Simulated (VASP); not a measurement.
All values below come from PBE GGA, VASP's PBE PAW potentials (set 64) (plane waves; VASP).

VASP input:

**INCAR**
```
! general
SYSTEM = K
PREC   = Accurate
ENCUT  = 400
LREAL  = F
LASPH  = T

! electronic loop
EDIFF  = 1E-6
NELM   = 100
ALGO   = Fast

! smearing
ISMEAR = 1
SIGMA  = 0.1

! functional
GGA    = PE

! ions
ISIF   = 2

! output
LWAVE  = F
LCHARG = F
```

File POSCAR:
```
K
1
   -2.7128740000     2.6689830000     2.5609260000
    2.7128740000    -2.6689830000     2.5609260000
    2.7128740000     2.6689830000    -2.5609260000
K
1
Direct
  0.0000000000   0.0000000000   0.0000000000
```

**KPOINTS**
```
Automatic mesh
0
Gamma
9 9 9
0 0 0
```

POTCAR, in this order: K_sv (PBE.64 set). Program: vasp_std.

The resulting files:

**OSZICAR**
```
       N       E                     dE             d eps       ncg     rms          rms(c)
DAV:   1     0.374759296498E+02    0.37476E+02   -0.32025E+03  2008   0.699E+02
DAV:   2     0.950103640037E-02   -0.37466E+02   -0.37255E+02  2056   0.193E+02
DAV:   3    -0.103035589234E+01   -0.10399E+01   -0.10336E+01  3200   0.290E+01
DAV:   4    -0.104937116503E+01   -0.19015E-01   -0.18999E-01  3048   0.318E+00
DAV:   5    -0.104955990376E+01   -0.18874E-03   -0.18874E-03  3504   0.223E-01    0.198E+00
RMM:   6    -0.104964740240E+01   -0.87499E-04   -0.98689E-04  2058   0.246E-01    0.123E+00
RMM:   7    -0.104995586648E+01   -0.30846E-03   -0.25082E-03  2524   0.391E-01    0.564E-02
RMM:   8    -0.105003714560E+01   -0.81279E-04   -0.31753E-04  3060   0.180E-01    0.182E-02
RMM:   9    -0.105005561781E+01   -0.18472E-04   -0.50583E-05  3137   0.638E-02    0.101E-02
RMM:  10    -0.105005613400E+01   -0.51620E-06   -0.20375E-05  3167   0.343E-02    0.485E-03
RMM:  11    -0.105005668611E+01   -0.55210E-06   -0.45254E-06  2453   0.147E-02
   1 F= -.10500567E+01 E0= -.10501156E+01  d E =0.176772E-03
```

### OUTCAR
```
------------------------ aborting loop because EDIFF is reached ----------------------------------------
  FORCE on cell =-STRESS in cart. coord.  units (eV):
  Direction    XX          YY          ZZ          XY          YZ          ZX
  --------------------------------------------------------------------------------------
  Total       -0.0263241     -0.0037249     -0.0074665      0.0000000      0.0000000      0.0000000
  in kB       -0.5686331     -0.0804628     -0.1612844      0.0000000      0.0000000      0.0000000
  external PRESSURE =      -0.2701268 kB  Pullay stress =       0.0000000 kB
  volume of cell :       74.17
      direct lattice vectors                 reciprocal lattice vectors
    -2.712874000  2.668983000  2.560926000     0.000000000  0.187337274  0.195241877
     2.712874000 -2.668983000  2.560926000     0.184306385  0.000000000  0.195241877
     2.712874000  2.668983000 -2.560926000     0.184306385  0.187337274  0.000000000
 POSITION                                       TOTAL-FORCE (eV/Angst)
 -----------------------------------------------------------------------------------
      0.00000      0.00000      0.00000         0.000000      0.000000      0.000000
 -----------------------------------------------------------------------------------
    total drift:                               -0.000000     -0.000000      0.000000
  FREE ENERGIE OF THE ION-ELECTRON SYSTEM (eV)
  ---------------------------------------------------
  free  energy   TOTEN  =        -1.0500566861 eV

  energy  without entropy=       -1.0502334580  energy(sigma->0) =       -1.05011561
```
(Selected blocks of OUTCAR.)

The crystal is bcc K with its cell strained to orthorhombic symmetry (Immm). The cell was not relaxed at this level. The run is one of a series of settings (ALGO = Fast against the base run), some of them coarse on purpose.
